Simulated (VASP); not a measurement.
All values below come from rev-vdW-DF2, VASP's PBE PAW potentials (set 64) (plane waves; VASP 6.6.1).

VASP ran on this input.

**POSCAR**
```
YN
3.4515270
  0.0000000000   0.7071068155   0.7071068155
  0.7071068155   0.0000000000   0.7071068155
  0.7071068155   0.7071068155   0.0000000000
Y N
1 1
Cartesian
  0.0000000000   0.0000000000   0.0000000000
  0.7071068155   0.7071068155   0.7071068155
```

INCAR:
```
SYSTEM = YN
PREC = Accurate
ENCUT = 520
EDIFF = 1E-7
NELM = 100
ALGO = Normal
LREAL = .FALSE.
LASPH = .TRUE.
ISMEAR = -5
GGA = MK
PARAM1 = 0.1234568
PARAM2 = 0.7114
ZAB_VDW = -1.8867
LUSE_VDW = .TRUE.
AGGAC = 0.0
LMAXMIX = 4
LWAVE = .FALSE.
LCHARG = .TRUE.
LORBIT = 11
NEDOS = 601
ISIF = 2
```

File KPOINTS:
```
Automatic mesh
0
Gamma
10 10 10
0 0 0
```

POTCAR, in this order: Y_sv N (PBE.64 set). Program: vasp_std.

Output

File OSZICAR:
```
       N       E                     dE             d eps       ncg     rms          rms(c)
DAV:   1     0.602834458804E+02    0.60283E+02   -0.87674E+03  1128   0.134E+03
DAV:   2    -0.155786341360E+02   -0.75862E+02   -0.70063E+02  1516   0.259E+02
DAV:   3    -0.188965428596E+02   -0.33179E+01   -0.32951E+01  1500   0.482E+01
DAV:   4    -0.189878280326E+02   -0.91285E-01   -0.91220E-01  1384   0.772E+00
DAV:   5    -0.189903252069E+02   -0.24972E-02   -0.24969E-02  1480   0.105E+00    0.318E+01
DAV:   6    -0.154263497130E+02    0.35640E+01   -0.18527E+01  1336   0.310E+01    0.328E+01
DAV:   7    -0.152543709660E+02    0.17198E+00   -0.13995E+00  1396   0.892E+00    0.244E+01
DAV:   8    -0.152440616532E+02    0.10309E-01   -0.31121E-01  1336   0.517E+00    0.908E+00
DAV:   9    -0.152294950231E+02    0.14567E-01   -0.57820E-02  1420   0.193E+00    0.683E-01
DAV:  10    -0.152296347145E+02   -0.13969E-03   -0.84243E-04  1364   0.285E-01    0.604E-01
DAV:  11    -0.152298198851E+02   -0.18517E-03   -0.90482E-04  1320   0.323E-01    0.831E-02
DAV:  12    -0.152298114490E+02    0.84361E-05   -0.90654E-05  1328   0.917E-02    0.135E-01
DAV:  13    -0.152298112114E+02    0.23759E-06   -0.37658E-06  1492   0.197E-02    0.389E-02
DAV:  14    -0.152298109767E+02    0.23467E-06   -0.68808E-07  1440   0.767E-03    0.164E-02
DAV:  15    -0.152298107767E+02    0.20007E-06   -0.48537E-07  1312   0.688E-03    0.588E-04
DAV:  16    -0.152298107836E+02   -0.69197E-08   -0.82157E-09   624   0.102E-03
   1 F= -.15229811E+02 E0= -.15229811E+02  d E =0.000000E+00
```

### OUTCAR
```
------------------------ aborting loop because EDIFF is reached ----------------------------------------
  FORCE on cell =-STRESS in cart. coord.  units (eV):
  Direction    XX          YY          ZZ          XY          YZ          ZX
  --------------------------------------------------------------------------------------
  Total       -0.0047533     -0.0047533     -0.0047533      0.0000000     -0.0000000     -0.0000000
  in kB       -0.2619286     -0.2619286     -0.2619286      0.0000000     -0.0000000     -0.0000000
  external PRESSURE =      -0.2619286 kB  Pullay stress =       0.0000000 kB
  volume of cell :       29.07
      direct lattice vectors                 reciprocal lattice vectors
     0.000000000  2.440598266  2.440598266    -0.204867801  0.204867801  0.204867801
     2.440598266  0.000000000  2.440598266     0.204867801 -0.204867801  0.204867801
     2.440598266  2.440598266  0.000000000     0.204867801  0.204867801 -0.204867801
 POSITION                                       TOTAL-FORCE (eV/Angst)
 -----------------------------------------------------------------------------------
      0.00000      0.00000      0.00000         0.000000      0.000000      0.000000
      2.44060      2.44060      2.44060         0.000000      0.000000      0.000000
 -----------------------------------------------------------------------------------
    total drift:                                0.000000      0.000000      0.000000
  FREE ENERGIE OF THE ION-ELECTRON SYSTEM (eV)
  ---------------------------------------------------
  free  energy   TOTEN  =       -15.2298107836 eV

  energy  without entropy=      -15.2298107836  energy(sigma->0) =      -15.22981078

 total charge

# of ion       s       p       d       f       tot
--------------------------------------------------
    1        2.194   6.542   1.073   0.095   9.903
    2        1.240   2.422   0.000   0.000   3.662
--------------------------------------------------
tot          3.434   8.963   1.073   0.095  13.565
```
(Selected blocks of OUTCAR.)

The compound is YN in the rock salt structure. It was relaxed first.
